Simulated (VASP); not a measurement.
Level of theory: r2SCAN meta-GGA, VASP's PBE PAW potentials (set 64) (plane waves; VASP 6.6.1).

The input files of a VASP run:

### INCAR
```
! general
SYSTEM  = TiB
PREC    = Accurate
ENCUT   = 520
LREAL   = .FALSE.
LASPH   = .TRUE.

! electronic loop
EDIFF   = 1E-7
NELM    = 100
ALGO    = Normal
LMAXMIX = 4
LMIXTAU = .TRUE.

! smearing
ISMEAR  = -5

! functional
METAGGA = R2SCAN

! ions
ISIF    = 2

! output
LWAVE   = .FALSE.
LCHARG  = .FALSE.
LORBIT  = 11
NEDOS   = 601
```

File POSCAR:
```
TiB
2.478980
  0.0000000000   0.9999998630   0.9999998630
  0.9999998630   0.0000000000   0.9999998630
  0.9999998630   0.9999998630   0.0000000000
Ti B
1 1
Cartesian
  0.4999999315   0.4999999315   0.4999999315
  0.9999998630   1.9999997260   0.9999998630
```

KPOINTS:
```
K-points
0
Gamma
  14 14 14
0 0 0
```

**KPOINTS_OPT**
```
k-points along high-symmetry lines
10
Line-mode
Reciprocal
  0.000000   0.000000   0.000000 ! GAMMA
 -0.500000  -0.500000   0.000000 ! X

 -0.500000  -0.500000   0.000000 ! X
 -0.375000  -0.375000   0.250000 ! U

 -0.375000   0.000000   0.375000 ! K
  0.000000   0.000000   0.000000 ! GAMMA

  0.000000   0.000000   0.000000 ! GAMMA
  0.000000   0.000000   0.500000 ! L

  0.000000   0.000000   0.500000 ! L
 -0.500000  -0.250000   0.250000 ! W

 -0.500000  -0.250000   0.250000 ! W
 -0.500000  -0.500000   0.000000 ! X
```

POTCAR, in this order: Ti_sv B (PBE.64 set). Program: vasp_std.

What does the run give for the energy per atom (σ→0), band gap (over mesh and band path)?

```json
{
  "energy per atom (σ→0)": "-9.459 eV/atom",
  "band gap (over mesh and band path)": "none (metal, semimetal or under 0.01 eV)"
}
```

**OSZICAR**
```
...
DAV:  15    -0.189170181792E+02   -0.13901E-04   -0.26618E-05  3502   0.441E-02    0.465E-03
DAV:  16    -0.189170192313E+02   -0.10521E-05   -0.16153E-05  2471   0.347E-02    0.128E-03
DAV:  17    -0.189170212207E+02   -0.19893E-05   -0.20896E-06  2612   0.133E-02    0.119E-03
DAV:  18    -0.189170234679E+02   -0.22472E-05   -0.96455E-07  2447   0.131E-02    0.711E-04
DAV:  19    -0.189170233619E+02    0.10598E-06   -0.10530E-07  1495   0.511E-03    0.449E-04
DAV:  20    -0.189170233700E+02   -0.80834E-08   -0.12494E-08  1264   0.149E-03
   1 F= -.18917023E+02 E0= -.18917023E+02  d E =0.000000E+00
       N       E                     dE             ncg
```

The structure comes from a measured TiB entry (F-43m) of the Crystallography Open Database, whose conditions weren't checked. It was relaxed first, which changed the volume by +64 %, so the relaxed zinc-blende cell is a hypothetical form and not the measured crystal. The known TiB is orthorhombic (FeB type). The electron count is odd and the run is not spin-polarised, which forces a metal. A magnetic state wasn't tried and could lie lower.
